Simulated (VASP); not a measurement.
Level of theory: HSE06 screened hybrid, VASP's PBE PAW potentials (set 64) (plane waves; VASP 6.6.1).

VASP ran on this input.

### INCAR
```
! general
SYSTEM   = B32N31
PREC     = Normal
ENCUT    = 400
LREAL    = Auto
LASPH    = T
ISYM     = 0
NELECT   = 253.0

! electronic loop
EDIFF    = 1E-5
NELM     = 50
NELMIN   = 4
ALGO     = Normal

! smearing
ISMEAR   = 0
SIGMA    = 0.05

! functional
GGA      = PE
LHFCALC  = T
AEXX     = 0.25
HFSCREEN = 0.2
PRECFOCK = Fast

! spin
ISPIN    = 2
MAGMOM   = 63*0.0476
NUPDOWN  = 3

! ions
ISIF     = 0

! output
LWAVE    = F
LCHARG   = F
LORBIT   = 10
```

**POSCAR**
```
B32N31
1.0
  7.2488848260   0.0000000000   0.0000000000
  0.0000000000   7.2488848260   0.0000000000
  0.0000000000   0.0000000000   7.2488848260
B N
32 31
Direct
  0.5010662439   0.0001500785   0.9999898960
  0.7481087755   0.2512271628   0.0001559056
  0.7481211872   0.0003767724   0.2510143422
  0.0011123194   0.9988761320   0.9985777641
  0.2490619061   0.2499922341   0.9973972588
  0.5022017295   0.4983009780   0.0000920502
  0.7494060199   0.7494195921   0.9999560201
  0.2491029045   0.9975424580   0.2497197541
  0.4874141973   0.2554403158   0.2554065940
  0.7627363795   0.4943198696   0.2554592821
  0.5021191693   0.0002191180   0.4981870529
  0.7625464165   0.2558987159   0.4939250658
  0.7493055509   0.0002738247   0.7490737355
  0.0013845286   0.4995333699   0.9974806844
  0.2493549592   0.7506282892   0.9985723541
  0.0029001402   0.2497958460   0.2495415042
  0.2474677983   0.4996295088   0.2494850997
  0.5023010821   0.7491454125   0.2509155438
  0.0012703083   0.9976742030   0.4992969336
  0.2474253953   0.2496002256   0.4995462149
  0.4885134853   0.4932342564   0.4931277242
  0.7482789840   0.7492282643   0.4982116112
  0.2492383936   0.9986956073   0.7505558598
  0.5022347496   0.2510823666   0.7489968947
  0.7482929490   0.4984569371   0.7491351657
  0.0013998102   0.7519311259   0.2497528220
  0.0030955471   0.4998625442   0.4995947043
  0.2493099709   0.7516550506   0.4991640929
  0.0013042259   0.2501553435   0.7516018667
  0.2493526494   0.4993572899   0.7513983234
  0.5011869446   0.7491603192   0.7489864596
  0.0013426457   0.7508279155   0.7505383442
  0.6238758506   0.1303022204   0.1301048798
  0.8775175174   0.3737262443   0.1243791021
  0.8774728250   0.1246255191   0.3734699162
  0.1261447694   0.1239708912   0.1237229626
  0.3727126818   0.3757372777   0.1241755089
  0.6265020816   0.6192694919   0.1300211760
  0.8743805981   0.8754138607   0.1246350750
  0.3726538844   0.1242374209   0.3756404811
  0.8777927090   0.6252001280   0.3756772369
  0.6263693067   0.1302498030   0.6190055703
  0.8776709620   0.3760372728   0.6248944136
  0.8743488870   0.1249622344   0.8750738344
  0.1242903660   0.6255258206   0.1237232921
  0.3760816766   0.8741174728   0.1245870822
  0.1252033984   0.3747152011   0.3746024902
  0.3730846089   0.6247439617   0.3732810931
  0.6252276743   0.8747480497   0.3746083893
  0.1241602748   0.1239229618   0.6253630402
  0.3730840071   0.3734228591   0.6245379923
  0.6241857201   0.6191972365   0.6189581130
  0.8744651927   0.8742910416   0.6244852734
  0.3759816205   0.1247446625   0.8739758633
  0.6252027226   0.3747969286   0.8745499549
  0.8745438949   0.6247810874   0.8740480796
  0.1252647579   0.8747207887   0.3745099581
  0.1263957340   0.6255590017   0.6252820373
  0.3760302128   0.8751358534   0.6244620437
  0.1252865569   0.3747668584   0.8744554048
  0.3761268554   0.6245519607   0.8749723780
  0.6252261606   0.8747841398   0.8745339318
  0.1252561257   0.8747666220   0.8746415011
```

File KPOINTS:
```
Automatic mesh
0
Gamma
1 1 1
0 0 0
```

POTCAR, in this order: B N (PBE.64 set). Program: vasp_gam. Read from the step before: WAVECAR.

Output

**OSZICAR**
```
       N       E                     dE             d eps       ncg     rms          rms(c)
DAV:   1    -0.608880370385E+03   -0.60888E+03   -0.77551E+00   636   0.834E+00    0.262E+00
DAV:   2    -0.608911409052E+03   -0.31039E-01   -0.11282E-01   732   0.819E-01    0.170E+00
DAV:   3    -0.608891173366E+03    0.20236E-01   -0.11809E-02   732   0.294E-01    0.949E-01
DAV:   4    -0.608885774512E+03    0.53989E-02   -0.67297E-03   741   0.198E-01    0.531E-01
DAV:   5    -0.608884443040E+03    0.13315E-02   -0.13466E-03   741   0.937E-02    0.297E-01
DAV:   6    -0.608884013535E+03    0.42950E-03   -0.30086E-04   726   0.499E-02    0.160E-01
DAV:   7    -0.608883888593E+03    0.12494E-03   -0.95751E-05   711   0.292E-02    0.850E-02
DAV:   8    -0.608883853135E+03    0.35458E-04   -0.20731E-05   441   0.146E-02    0.472E-02
DAV:   9    -0.608883842627E+03    0.10508E-04   -0.71158E-06   444   0.905E-03    0.257E-02
DAV:  10    -0.608883839792E+03    0.28350E-05   -0.17743E-06   378   0.424E-03
   1 F= -.60888384E+03 E0= -.60888384E+03  d E =-.522912E-12  mag=     3.0000
```

File OUTCAR:
```
------------------------ aborting loop because EDIFF is reached ----------------------------------------
  volume of cell :      380.90
      direct lattice vectors                 reciprocal lattice vectors
     7.248884826  0.000000000  0.000000000     0.137952254  0.000000000  0.000000000
     0.000000000  7.248884826  0.000000000     0.000000000  0.137952254  0.000000000
     0.000000000  0.000000000  7.248884826     0.000000000  0.000000000  0.137952254
  FREE ENERGIE OF THE ION-ELECTRON SYSTEM (eV)
  ---------------------------------------------------
  free  energy   TOTEN  =      -608.8838397918 eV

  energy  without entropy=     -608.8838397918  energy(sigma->0) =     -608.88383979

  exchange ACFDT corr.  =         0.00000000  see jH, gK, PRB 81, 115126

 total charge

# of ion       s       p       d       tot
------------------------------------------
    1        0.668   1.326   0.000   1.995
    2        0.672   1.346   0.000   2.018
    3        0.672   1.346   0.000   2.018
    4        0.673   1.351   0.000   2.024
    5        0.675   1.354   0.000   2.029
    6        0.672   1.346   0.000   2.019
    7        0.668   1.326   0.000   1.995
    8        0.675   1.354   0.000   2.029
    9        0.665   1.245   0.000   1.910
   10        0.664   1.244   0.000   1.909
   11        0.672   1.346   0.000   2.019
   12        0.664   1.242   0.000   1.906
   13        0.668   1.326   0.000   1.995
   14        0.675   1.353   0.000   2.028
   15        0.673   1.351   0.000   2.024
   16        0.677   1.359   0.000   2.036
   17        0.677   1.359   0.000   2.036
   18        0.673   1.346   0.000   2.019
   19        0.675   1.353   0.000   2.028
   20        0.677   1.359   0.000   2.036
   21        0.663   1.239   0.000   1.902
   22        0.673   1.346   0.000   2.019
   23        0.673   1.351   0.000   2.024
   24        0.673   1.346   0.000   2.019
   25        0.673   1.346   0.000   2.019
   26        0.675   1.354   0.000   2.029
   27        0.677   1.359   0.000   2.036
   28        0.675   1.353   0.000   2.028
   29        0.675   1.354   0.000   2.029
   30        0.675   1.352   0.000   2.027
   31        0.668   1.326   0.000   1.994
   32        0.673   1.350   0.000   2.024
   33        1.236   2.673   0.000   3.909
   34        1.240   2.715   0.000   3.955
   35        1.240   2.714   0.000   3.955
   36        1.238   2.716   0.000   3.954
   37        1.240   2.716   0.000   3.956
   38        1.236   2.673   0.000   3.909
   39        1.238   2.708   0.000   3.946
   40        1.240   2.716   0.000   3.956
   41        1.240   2.716   0.000   3.956
   42        1.236   2.673   0.000   3.909
   43        1.240   2.716   0.000   3.956
   44        1.238   2.707   0.000   3.945
   45        1.238   2.716   0.000   3.954
   46        1.238   2.708   0.000   3.946
   47        1.228   2.737   0.000   3.966
   48        1.240   2.714   0.000   3.955
   49        1.228   2.736   0.000   3.964
   50        1.238   2.716   0.000   3.954
   51        1.240   2.715   0.000   3.955
   52        1.236   2.672   0.000   3.909
   53        1.238   2.708   0.000   3.946
   54        1.238   2.708   0.000   3.946
   55        1.228   2.736   0.000   3.964
   56        1.238   2.708   0.000   3.946
   57        1.234   2.733   0.000   3.967
   58        1.238   2.716   0.000   3.954
   59        1.238   2.708   0.000   3.946
   60        1.234   2.733   0.000   3.967
   61        1.238   2.708   0.000   3.946
   62        1.232   2.705   0.000   3.936
   63        1.229   2.735   0.000   3.965
--------------------------------------------------
tot         59.848 126.761   0.000 186.609

 magnetization (x)

# of ion       s       p       d       tot
------------------------------------------
    1        0.001   0.015   0.000   0.016
    2        0.000   0.014   0.000   0.014
    3        0.000   0.014   0.000   0.014
    4        0.001   0.015   0.000   0.015
    5        0.001   0.018   0.000   0.020
    6        0.000   0.014   0.000   0.014
    7        0.001   0.015   0.000   0.016
    8        0.001   0.018   0.000   0.020
    9        0.026   0.107   0.000   0.133
   10        0.025   0.104   0.000   0.129
   11        0.000   0.014   0.000   0.014
   12        0.025   0.102   0.000   0.127
   13        0.001   0.015   0.000   0.016
   14        0.001   0.018   0.000   0.019
   15        0.001   0.015   0.000   0.015
   16        0.001   0.014   0.000   0.015
   17        0.001   0.014   0.000   0.015
   18        0.000   0.014   0.000   0.014
   19        0.001   0.018   0.000   0.019
   20        0.001   0.014   0.000   0.015
   21        0.024   0.098   0.000   0.122
   22        0.000   0.014   0.000   0.014
...
```
(Selected blocks of OUTCAR.)

File OUTCAR:
```
 val. band max:       11.2969025880   @ k =   0.0000   0.0000   0.0000

 cond. band min:      12.1201911001   @ k =   0.0000   0.0000   0.0000


 Fermi energy:        11.5419440037

 spin component 1

 k-point     1 :       0.0000    0.0000    0.0000
  band No.  band energies     occupation
      1     -15.7826      1.00000
      2     -13.8319      1.00000
      3     -13.7796      1.00000
      4     -13.7273      1.00000
      5     -13.6734      1.00000
      6     -13.6709      1.00000
      7     -13.4585      1.00000
      8     -12.1170      1.00000
      9     -12.0806      1.00000
     10     -11.9351      1.00000
     11     -11.9260      1.00000
     12     -11.9241      1.00000
     13     -11.9215      1.00000
     14     -11.9171      1.00000
     15     -11.9150      1.00000
     16     -11.8202      1.00000
     17     -11.7852      1.00000
     18     -11.7820      1.00000
     19     -11.7063      1.00000
     20     -11.3386      1.00000
     21     -11.3368      1.00000
     22     -11.1766      1.00000
     23     -10.6336      1.00000
     24      -9.8957      1.00000
     25      -9.8721      1.00000
     26      -9.7830      1.00000
     27      -9.6584      1.00000
     28      -9.5672      1.00000
     29      -9.5632      1.00000
     30      -9.4814      1.00000
     31      -9.4793      1.00000
     32      -5.4106      1.00000
     33      -5.3235      1.00000
     34      -5.3221      1.00000
     35      -5.3047      1.00000
     36      -3.4823      1.00000
     37      -3.4820      1.00000
     38      -3.4399      1.00000
     39      -3.3061      1.00000
     40      -2.2083      1.00000
     41      -2.1547      1.00000
     42      -2.1542      1.00000
     43      -2.1332      1.00000
     44      -2.1258      1.00000
     45      -2.1244      1.00000
     46      -2.1228      1.00000
     47      -2.0982      1.00000
     48      -2.0971      1.00000
     49      -2.0956      1.00000
...
```

The cell is charged, with a uniform compensating background. The supercell is sampled at Γ alone, which is coarse: total energies, pressure and levels can be off, energies of defects by several tenths of an eV.

The cell is a supercell with a defect, built from BN (zinc blende): vac_N, charge -2. The cell's shape comes from a PBE relaxation.
